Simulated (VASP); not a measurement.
Given:

```
CELL_PARAMETERS angstrom
      0.00000     3.36179     3.36179
      3.36179     0.00000     3.36179
      3.36179     3.36179     0.00000
ATOMIC_POSITIONS crystal
  Sr 0.00000 0.00000 0.00000
  Te 0.52231 0.47769 0.47769
```

The numbers are results of PBE GGA, VASP's PBE PAW potentials (set 64) (plane waves; VASP 6.6.1), not measurements. Settings: 480 eV cut-off, 6×6×6 Γ-centred mesh, Gaussian smearing of 0.050 eV, potentials Sr_sv Te.

Problem. Which forces act on the atoms, in eV/Å?

Solution. 
```json
[
 {"atom": "Sr1", "Fx": "-0.373", "Fy": "0.000", "Fz": "0.000"},
 {"atom": "Te2", "Fx": "0.373", "Fy": "0.000", "Fz": "0.000"}
]
```

Problem. Give the stress tensor in GPa (positive for a compressed cell).

Solution. 
```
 0.78   0.00   0.00
 0.00  -0.05   0.00
 0.00   0.00  -0.05
```
The pressure is its mean diagonal, 0.23 GPa.

The compound is SrTe in the rock salt structure. This cell was strained or had an atom moved on purpose.
